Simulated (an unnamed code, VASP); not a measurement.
# ZrSnSe3S (1T-SnSe2 under 1T-ZrSSe, AB) in two plane-wave programs

Aim: how closely do two programs agree when they are given the same cell, functional and k mesh? Of the first pair: The structure shown is the start of the unnamed-code relaxation below; VASP solves that cell, so the two are compared at the walk's first step.

Program: the unnamed code. Level of theory: plane waves, with VASP 6.6.1 beside it; PBE with D3(BJ). Results are calculated unless marked as measured.

## (1) Starting point

The cell holds 6 atoms: 3 Se, 1 Sn, 1 Zr and 1 S. Its edges and angles: a = 3.805 Å, b = 3.805 Å, c = 48.013 Å, α = 90.0°, β = 90.0°, γ = 120.0°. Vacuum lies along c.

## (2) the unnamed code: relaxation, PBE with D3(BJ)

The unnamed code runs on its default PAW (the set named soft_2) files.

The two programs are compared at the cell with which this relaxation starts, whose forces are those of its first step.

input.yaml reads:

```yaml
crystal:
  lattice:
    - [3.805, 0.0, 0.0]
    - [-1.9025, 3.2952266614, 0.0]
    - [0.0, 0.0, 48.0127468241]
  atoms:
    - { symbol: Se, position: [0.6666666667, 0.3333333333, 0.4113490959] }
    - { symbol: Sn, position: [0.0, 0.0, 0.4333275202] }
    - { symbol: Se, position: [0.3333333333, 0.6666666667, 0.4553059446] }
    - { symbol: Se, position: [0.0, 0.0, 0.5198721317] }
    - { symbol: Zr, position: [0.3333333333, 0.6666666667, 0.556834831] }
    - { symbol: S, position: [0.6666666667, 0.3333333333, 0.5886509041] }
  periodic: [true, true, false]
kpoints:
  mp_grid: { grid: [12, 12, 1] }
hamiltonian:
  xc: pbe
  dispersion: d3bj
scf:
  occupations: { method: fermi_dirac, width: 0.05 }
  convergence: { dr2_threshold: 1.0e-09 }
relax:
  f_tol: 0.004
  max_steps: 90
  cell: {}
output:
  write_potential: true
  write_density: true
  volumetric_format: npy
```

Run with:

```console
$ dft run input.yaml --threads 2 --pin off --max-ram 4096MiB --backend cpu --events-out ev --progress --plain --runs-dir out
```

Numbers of over 12 decimals in the logs are rounded to 6 here.

Log:

```text
Warning: relax.cell: scf.convergence.dr2_threshold = 1e-9 eV is looser than the 1.75069111014e-10 eV advised for a relaxation that steers and ends on the stress (1e-10 eV for each atom of the cell: 6, times the square of relax.cell.stress_2d_tol = 0.05 N/m over 18.5 Å (the atoms' height at the walk's start and 5 Å past either face), 2.701e-2 GPa, over a crystal's default 0.05). What an SCF threshold leaves in a stress goes as its square root, and in the free energy as the threshold itself, and one threshold admits the most on a small cell: [figures from the program's tests cut] Set scf.convergence.dr2_threshold to 1.75069111014e-10 eV or tighter. [rest of the remark cut]
Engine: dft, x86_64-unknown-linux-gnu
Pseudopotentials: kind: paw
Pseudopotential: Se, paw, valence charge 16, recommended cutoff 420 eV (normal), Se.paw
Pseudopotential: Sn, paw, valence charge 14, recommended cutoff 420 eV (normal), Sn.paw
Pseudopotential: Zr, paw, valence charge 12, recommended cutoff 420 eV (normal), Zr.paw
Pseudopotential: S, paw, valence charge 6, recommended cutoff 420 eV (normal), S.paw
Functional definition: PBE
  parameter kappa = 0.804
  parameter beta = 0.066725
  exchange = pbe_x(kappa = kappa, mu = beta*pi^2/3)
  correlation = pbe_c(beta = beta)
Crystal: 6 atoms, lattice volume = 602.000 Å³
Basis set: ecut = 420 eV, 11801 PW (Γ), exchange–correlation on 54×54×648 points (8 copies of the dense FFT grid, shifted against one another)
Bands: 48, of which v1, the nominal top of the filled ones, is band 40 counted from 1 (39 counted from 0)
Symmetry: 6 space group operations
Space group: P3m1 (ITA 156), of the structure as read, at distance tolerance 8.4e-5 Å
k-points: 19 of 144 (time reversal used)
Non-local potential: Se, projectors of the file, l = 0: 2, l = 1: 2, l = 2: 3, l = 3: 1
Non-local potential: Sn, projectors of the file, l = 0: 2, l = 1: 2, l = 2: 2, l = 3: 2
Non-local potential: Zr, projectors of the file, l = 0: 3, l = 1: 2, l = 2: 2, l = 3: 2
Non-local potential: S, projectors of the file, l = 0: 2, l = 1: 2, l = 2: 2
PAW form: soft (Blöchl's): semilocal exchange-correlation on the pseudo side does not see the compensation charge
PAW one-centre angular grid: Se, 590 points (default); XC on 64 Gauss nodes
PAW one-centre angular grid: Sn, 590 points (default); XC on 64 Gauss nodes
PAW one-centre angular grid: Zr, 590 points (default); XC on 64 Gauss nodes
PAW one-centre angular grid: S, 110 points (default); XC on 64 Gauss nodes
Initial density: superposition of atomic densities (neutral atoms: chi_scale 0, normalization atom), corrected by the library's trained network
Initial wavefunctions: pseudopotential atomic-orbital guess
Functional: x = pbe(κ = 0.804, μ = 0.219515), c = pbe(β = 0.066725)
SCF iter   1: F=—  HF=-27520.902759 eV  |F-HF|=—  |Δ(HF+E_count)|=         —  Δρ=1.57e-3  dr2=7.66e-2  ethr=1.77e-3  ⟨swp⟩=16.4  Hψ=5651  notcnv=0  defer=5
preconditioner: auto → Resta (q_TF=auto, 1.949 Å⁻¹)  ε∞=2.0  [insulator: Δε(μ)=0.511 eV  Ē_g=8.698 eV  σ=0.050 eV  W_gap=0.99  n_scr=70 (ndim 8)  ℏωp=8.6 eV  f_vac=0.748  D(μ)=0.01/eV (n_scr^D=0)  ε∞_Penn≈2.0  vacuum switching on, ρ_ref=5.5e-3 e/Å³]
SCF iter   2: F=—  HF=-27520.900150 eV  |F-HF|=—  |Δ(HF+E_count)|=   2.61e-3  Δρ=1.37e-3  dr2=1.30e-1  ethr=9.57e-5  ⟨swp⟩=3.7  Hψ=2086  notcnv=0  defer=24
preconditioner: auto → LDOS  [insulator: Δε(μ)=0.282 eV  Ē_g=8.568 eV  σ=0.050 eV  W_gap=0.88  n_scr=70 (ndim 8)  ℏωp=8.6 eV  f_vac=0.749  D(μ)=0.24/eV (n_scr^D=4)  ε∞_Penn≈2.0  β→1.0]
SCF iter   3: F=—  HF=-27520.913519 eV  |F-HF|=—  |Δ(HF+E_count)|=   1.34e-2  Δρ=1.94e-3  dr2=2.09e-1  ethr=9.57e-5  ⟨swp⟩=3.9  Hψ=1561  notcnv=0  defer=24
SCF iter   4: F=—  HF=-27520.895516 eV  |F-HF|=—  |Δ(HF+E_count)|=   1.80e-2  Δρ=9.52e-4  dr2=3.87e-2  ethr=9.57e-5  ⟨swp⟩=2.5  Hψ=1405  notcnv=0  defer=23
SCF iter   5: F=—  HF=-27520.890915 eV  |F-HF|=—  |Δ(HF+E_count)|=   4.60e-3  Δρ=2.32e-4  dr2=3.34e-3  ethr=4.84e-5  ⟨swp⟩=2.7  Hψ=1321  notcnv=0  defer=23
SCF iter   6: F=—  HF=-27520.890437 eV  |F-HF|=—  |Δ(HF+E_count)|=   4.78e-4  Δρ=5.73e-5  dr2=8.64e-5  ethr=4.17e-6  ⟨swp⟩=2.8  Hψ=1288  notcnv=0  defer=23
SCF iter   7: F=—  HF=-27520.890422 eV  |F-HF|=—  |Δ(HF+E_count)|=   1.49e-5  Δρ=2.03e-5  dr2=7.61e-6  ethr=1.08e-7  ⟨swp⟩=3.4  Hψ=1794  notcnv=0  defer=23
[...]
Initial wavefunctions: pseudopotential atomic-orbital guess (no wavefunctions were taken with the density)
iter 1 solved again at ethr=5.68e-7 eV; its pass at ethr=3.10e-3 eV (dr2=4.54e-4 eV) is discarded
SCF iter   1: F=—  HF=-27524.498800 eV  |F-HF|=—  |Δ(HF+E_count)|=         —  Δρ=1.09e-5  dr2=1.13e-7  ethr=5.68e-7  ⟨swp⟩=5.8  Hψ=8739  notcnv=0
eigensolver tolerance schedule: the retry pair's looser diagonalisation over-reported the residual by 4025.87 of it (diagonalisation noise at 2.82 of the residual, at the tolerance the schedule requests for it); recorded, not acted on — ethr = c·dr2/N_el stays at c = 1.0e-1
SCF iter   2: F=—  HF=-27524.498923 eV  |F-HF|=—  |Δ(HF+E_count)|=   1.24e-4  Δρ=5.54e-6  dr2=5.51e-8  ethr=1.41e-10  ⟨swp⟩=5.3  Hψ=3073  notcnv=0
SCF iter   3: F=—  HF=-27524.498924 eV  |F-HF|=—  |Δ(HF+E_count)|=   7.43e-8  Δρ=2.62e-6  dr2=1.36e-7  ethr=6.88e-11  ⟨swp⟩=3.4  Hψ=1544  notcnv=0
SCF iter   4: F=—  HF=-27524.498924 eV  |F-HF|=—  |Δ(HF+E_count)|=  8.08e-10  Δρ=1.33e-6  dr2=1.53e-8  ethr=6.88e-11  ⟨swp⟩=2.3  Hψ=1170  notcnv=0
SCF iter   5: F=—  HF=-27524.498924 eV  |F-HF|=—  |Δ(HF+E_count)|=   2.60e-9  Δρ=5.32e-7  dr2=2.09e-9  ethr=1.92e-11  ⟨swp⟩=2.4  Hψ=1160  notcnv=0
SCF iter   6: F=—  HF=-27524.498924 eV  |F-HF|=—  |Δ(HF+E_count)|=  6.11e-10  Δρ=2.28e-7  dr2=1.01e-9  ethr=1.25e-12  ⟨swp⟩=15.8  Hψ=6668  notcnv=0
SCF iter   7: F=-27524.498924 eV  HF=-27524.498924 eV  |F-HF|=0.00e0  |Δ(HF+E_count)|=  4.29e-10  Δρ=1.01e-7  dr2=1.28e-10  ethr=1.25e-12  ⟨swp⟩=8.1  Hψ=4418  notcnv=0
SCF 10 converged in 7 iterations: F = -27524.498924 eV  dr2 = 1.28e-10
relax step  10: F+E_penalty+E_count = -27524.49892356 eV  Δ(F+E_penalty+E_count) = +5.549e-4 eV  max|allowed force component| = 6.449e-4 eV/Å  Δτ_max = 0.0000 Å  P = -0.020 N/m  Ω = 588.233 Å³  fix = [c, alpha, beta]  reactions: c -0.000 N/m  stress off target by 1.99e-2 N/m on what of the cell is left free  SCF on the basis re-selected at this cell (its energy is not comparable with the rows above)  (7 SCF iters)
basis re-selected at this cell: Δ(F+E_penalty+E_count) = +5.549e-4 eV, ΔP = -0.019 N/m vs the last step (what re-selecting the basis moved, of the pressure what is left beyond the Pulay correction that the steps carried, after the strain that the cell walked since its last selection, with what the two solves' SCF thresholds leave and, on support functions, any second-order correction that the steps lacked; it is no m [...]
WARN: The output density's exchange-correlation potential varies sharply where the density is thin. Do not read a vacuum level from v_tot or v_xc, or from such a field of the output density. On a cell that repeats whose density bears no net charge and no dipole along the vacuum's axis use v_es (v_loc + v_h of the components); under efield.dipole_correction with no amplitude use v_es + v_field, which holds any externa [...]
SCF converged after 7 iterations
Free energy (F): -27524.498924 eV
Harris-Foulkes:  -27524.498924 eV  (|F-HF|=0.00e0)
Internal energy: -27524.498623 eV  (E = F + TS)
E sigma→0 (E₀):  -27524.498773 eV
Entropy (-TS):   -0.000301 eV (-0.050 meV/atom)
Fermi energy:    -5.466635 eV
--- Per-component energies (eV) ---
  E_band       = -2501.294793
  E_kinetic    = 982.763850
  E_local      = -406241.740625  (includes V_loc(G=0)·N_el)
  E_nonlocal   = -1712.105976
  E_hartree    = 202464.143039
  E_xc         = -953.581268
  E_vxc        = -668.736505  (∫ρ·V_xc dr)
  E_paw        = -13428.358081  (= ΣΔE_a)
  E_vpaw       = 210.243051  (= ΣTr[D̂ρ^β])
  E_aug_tail   = -0.001791  (compensation charges beyond the density's cutoff)
  E_ewald      = 191366.232105
  E_disp       = -1.849875  (pairwise vdW)
  E_smearing   = -0.000301  (= −TS)
  E_closure    = -0.000000  (closes the sum)
  Σ components = -27524.498924   (vs F -27524.498924, Δ=0.00e0)
--- Forces (eV/Å), atoms counted from 1 ---
  atom   1  Se     0.00000000    -0.00000000    -0.00007740
  atom   2  Sn    -0.00000000    -0.00000000    -0.00001830
  atom   3  Se     0.00000000     0.00000000     0.00010883
  atom   4  Se     0.00000000     0.00000000     0.00012990
  atom   5  Zr     0.00000000    -0.00000000    -0.00064501
  atom   6  S      0.00000000    -0.00000000     0.00050121
  max |Σ_I F_I| component: 7.66e-7 eV/Å
--- 2D stress c σ (N/m, compression-positive) ---
       -0.019856      -0.000000      -0.000000
       -0.000000      -0.019856      -0.000000
       -0.000000      -0.000000      -0.000000
  P = ½ c Tr σ = -0.0199 N/m
--- Band table (eV; the first three rows and the last of 19) ---
  k-point 0: bands = [... 36 lower, -5.9769, -5.9769, -5.8001, -5.8001, -4.6604, -4.6604, -4.0046, -3.6457, ... 4 higher]
  k-point 1: bands = [... 36 lower, -6.4158, -6.1918, -6.1036, -5.7589, -4.5816, -4.4013, -3.7585, -3.4273, ... 4 higher]
  k-point 2: bands = [... 36 lower, -6.8924, -6.5674, -6.1942, -5.7876, -4.6379, -3.9370, -3.5022, -3.2993, ... 4 higher]
  k-point 18: bands = [... 36 lower, -7.8992, -7.8885, -6.8474, -6.7350, -4.1284, -3.9956, -3.3591, -3.1503, ... 4 higher]
  the weakly bound empty levels are not read free of the cell's end (no_gap_told)
--- Relaxed structure (9 steps of the walk, 9 accepted, 1 SCFs on fresh bases) ---
  F+E_penalty+E_count = -27524.49892356 eV   max|allowed force component| = 6.449e-4 eV/Å   (the final SCF, on the basis selected at the relaxed cell)
  cell:  # Å, volume = 588.2327 Å³
    - [3.761240, 0.0, 0]
    - [-1.880620, 3.257329, 0]
    - [0, 0, 48.0127468241]
  atoms:
    - { symbol: Se, position: [0.666667, 0.333333, 0.396365] }
    - { symbol: Sn, position: [0, 0, 0.430090] }
    - { symbol: Se, position: [0.333333, 0.666667, 0.463856] }
    - { symbol: Se, position: [0, 0, 0.526321] }
    - { symbol: Zr, position: [0.333333, 0.666667, 0.560111] }
    - { symbol: S, position: [0.666667, 0.333333, 0.588599] }
```

Run time: 10 min. Hardware: 2 threads of Intel Xeon at 2.50GHz (Skylake/Cascade Lake), shared host; peak memory 1.1 GiB.

In the SCF lines HF is the Harris–Foulkes energy and dr2 the Hartree energy of the density residual, in eV; the loop may stop once dr2 is under the threshold and the program's other checks hold. Hψ counts applications of the Hamiltonian.

## (3) VASP: single point, PBE with D3(BJ), start cell, pair 1

The same cell, functional, mesh and smearing now go to VASP, with its own data sets.

Lines of VASP's logs that name or quote its potential files are left out.

INCAR reads:

```
SYSTEM = ZrSnSe3S
PREC = Accurate
ENCUT = 400
EDIFF = 1E-06
NELM = 120
ISMEAR = -1
SIGMA = 0.05
LREAL = .FALSE.
ALGO = Normal
GGA = PE
IVDW = 12
NBANDS = 31
LASPH = .TRUE.
LORBIT = 11
LWAVE = .FALSE.
LCHARG = .FALSE.
ISIF = 2
LDIPOL = .TRUE.
IDIPOL = 3
DIPOL = 0.5 0.5 0.494
LVHAR = .TRUE.
GGA_COMPAT = .FALSE.
EFERMI = MIDGAP
NELMDL = -8
KPAR = 2
```

POSCAR reads:

```
ZrSnSe3S
1.0
    3.8050000000      0.0000000000      0.0000000000
   -1.9025000000      3.2952270000      0.0000000000
    0.0000000000      0.0000000000     48.0127470000
Se Sn Zr S
3 1 1 1
Direct
    0.6666666667      0.3333333333      0.4113490944
    0.3333333333      0.6666666667      0.4553059420
    0.0000000000      0.0000000000      0.5198721290
    0.0000000000      0.0000000000      0.4333275286
    0.3333333333      0.6666666667      0.5568348339
    0.6666666667      0.3333333333      0.5886509056
```

KPOINTS reads:

```
Automatic mesh
0
Gamma
12 12 1
0 0 0
```

PAW data sets: Se, Sn_d, Zr_sv and S (PBE family, release 64).

Run with:

```console
$ mpirun -np 2 vasp_std
```

Log:

```text
[banner, memory and clock lines left out]
running    2 mpi-ranks, on    1 nodes
 distrk:  each k-point on    1 cores,    2 groups
 distr:  one band on    1 cores,    1 groups

 POSCAR found type information on POSCAR SeSnZrS
 POSCAR found :  4 types and       6 ions
 LDA part: xc-table for (Slater+PW92), standard interpolation
 POSCAR, INCAR and KPOINTS ok, starting setup
 FFT: planning ... GRIDC
 FFT: planning ... GRID_SOFT
 FFT: planning ... GRID
 WAVECAR not read
 entering main loop
       N       E                     dE             d eps       ncg     rms          rms(c)
DAV:   1     0.432521329419E+03    0.43252E+03   -0.17934E+04  1442   0.101E+03
DAV:   2     0.258127868886E+02   -0.40671E+03   -0.39882E+03  1650   0.268E+02
DAV:   3    -0.274801492661E+02   -0.53293E+02   -0.53018E+02  1554   0.114E+02
DAV:   4    -0.312266150352E+02   -0.37465E+01   -0.37400E+01  2021   0.260E+01
DAV:   5    -0.313793804632E+02   -0.15277E+00   -0.15275E+00  1750   0.383E+00
DAV:   6    -0.313821280994E+02   -0.27476E-02   -0.27475E-02  1804   0.646E-01
DAV:   7    -0.313822334104E+02   -0.10531E-03   -0.10531E-03  1861   0.117E-01
DAV:   8    -0.313822391574E+02   -0.57470E-05   -0.57470E-05  1940   0.218E-02    0.140E+01
DAV:   9    -0.287428791126E+02    0.26394E+01   -0.80116E+00  1332   0.147E+01    0.751E+00
DAV:  10    -0.286412566290E+02    0.10162E+00   -0.14166E+00  1818   0.557E+00    0.330E+00
DAV:  11    -0.286259616072E+02    0.15295E-01   -0.28028E-01  1553   0.288E+00    0.112E+00
DAV:  12    -0.286221678692E+02    0.37937E-02   -0.67103E-02  1516   0.169E+00    0.369E-01
DAV:  13    -0.286211633269E+02    0.10045E-02   -0.85381E-03  1645   0.524E-01    0.182E-01
DAV:  14    -0.286213113215E+02   -0.14799E-03   -0.19243E-03  1701   0.253E-01    0.609E-02
[...]
DAV:  21    -0.286214837087E+02   -0.14867E-04   -0.43737E-07   957   0.258E-03    0.141E-03
DAV:  22    -0.286215071022E+02   -0.23393E-04   -0.98504E-07  1017   0.253E-03    0.801E-04
DAV:  23    -0.286215208267E+02   -0.13725E-04   -0.30954E-07   957   0.176E-03    0.467E-04
DAV:  24    -0.286215291824E+02   -0.83558E-05   -0.11507E-07   869   0.120E-03    0.278E-04
DAV:  25    -0.286215356524E+02   -0.64700E-05   -0.15941E-07   901   0.110E-03    0.231E-04
DAV:  26    -0.286215376065E+02   -0.19540E-05   -0.33945E-08   827   0.625E-04    0.107E-04
DAV:  27    -0.286215389669E+02   -0.13604E-05   -0.27890E-08   813   0.446E-04    0.103E-04
DAV:  28    -0.286215394451E+02   -0.47823E-06   -0.84351E-09   813   0.320E-04
   1 F= -.30509346E+02 E0= -.30509060E+02  d E =-.571805E-03
```

Hardware: 2 MPI ranks of Intel Xeon Platinum 8488C (Sapphire Rapids), shared host.

(Part 1 of 2 ends here.)

[Lines on the potential files, build, host, timing and source positions are cut from VASP's logs without a mark.]

[Logs are printed without paths, hosts, clocks, repeated set-up lines and the standing remarks that a program may print on its own settings, such as how far it seeks lower states.]

[Hosts, paths, dates, database ids (printed as entryN), source tags and the programs' standing remarks are cut or masked in the printed files.]

[VASP runs that did not converge can be left out without a line of their own.]
